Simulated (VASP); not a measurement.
An input for the unnamed code (written as the equivalent of a VASP run, and not itself run):

Unnamed-code input:
```yaml
crystal:
  lattice:
    - [2.0021114, -3.4677592, 0.0000000]
    - [2.0021114, 3.4677592, 0.0000000]
    - [0.0000000, 0.0000000, 4.8561244]
  atoms:
    - { symbol: Al, position: [0.0000000, 1.0000000, 0.0000000] }
    - { symbol: Al, position: [0.3333330, 0.6666670, 0.6482879] }
    - { symbol: Al, position: [0.6666670, 0.3333330, 0.3517121] }
    - { symbol: Ni, position: [0.3333330, 0.6666670, 0.1463335] }
    - { symbol: Ni, position: [0.6666670, 0.3333330, 0.8536665] }
kpoints:
  mp_grid: { grid: [8, 8, 6] }
hamiltonian:
  xc: pbesol
  pseudopotentials: { kind: paw }
magnetization: { spin_polarized: true }
scf:
  occupations: { method: methfessel_paxton, width: 0.1 }
  max_iter: 100
relax:
  max_steps: 60
  f_tol: 0.02
  cell: {}
output: { forces: true, stress: true, eigenvalues: true }
```

**Question.** Translate this input to VASP (INCAR, KPOINTS, POSCAR, choice of POTCAR).

**Answer.** One answer among several that fit: 
File KPOINTS:
```
Automatic
0
G
 8 8 6
0 0 0
```

POSCAR:
```
Al3Ni2
1.0
  2.0021114190  -3.4677591602   0.0000000000
  2.0021114190   3.4677591602   0.0000000000
  0.0000000000   0.0000000000   4.8561243627
Al Ni
3 2
Cart
  2.0021114190   3.4677591602   0.0000000000
  2.0021114190   1.1559220319   3.1481668187
  2.0021114190  -1.1559220319   1.7079575440
  2.0021114190   1.1559220319   0.7106138993
  2.0021114190  -1.1559220319   4.1455104634
```

### INCAR
```
! general
SYSTEM =Al3Ni2
PREC   =Accurate
ENCUT  =400
LREAL  =.FALSE.
LASPH  =.TRUE.

! electronic loop
EDIFF  =1E-6
NELM   =100
ALGO   =Normal
LMAXMIX=4

! smearing
ISMEAR =1
SIGMA  =0.1

! functional
GGA    =PS

! spin
ISPIN  =2
MAGMOM =...

! ions
IBRION =2
NSW    =60
ISIF   =3
EDIFFG =-0.02

! output
LWAVE  =.FALSE.
LCHARG =.FALSE.
LORBIT =10
```

POTCAR, in this order: Al Ni (PBE.64 set). Program: vasp_std.

Limits of the translation: each code has its own PAW files, so the cut-off isn't converted (ENCUT is set for VASP's; basis.ecutwfc is left out, and the unnamed code then takes the one that its files recommend); the unnamed code stops its SCF on the density residual and VASP on the energy change (EDIFF).

The compound is Al3Ni2 in the sg164 structure. This run relaxes it. The VASP run started spin-polarised (the starting moments are left out of both inputs) and ended non-magnetic. Symmetry was kept, so distortions that lower it aren't found. The start is the result of an earlier pass.
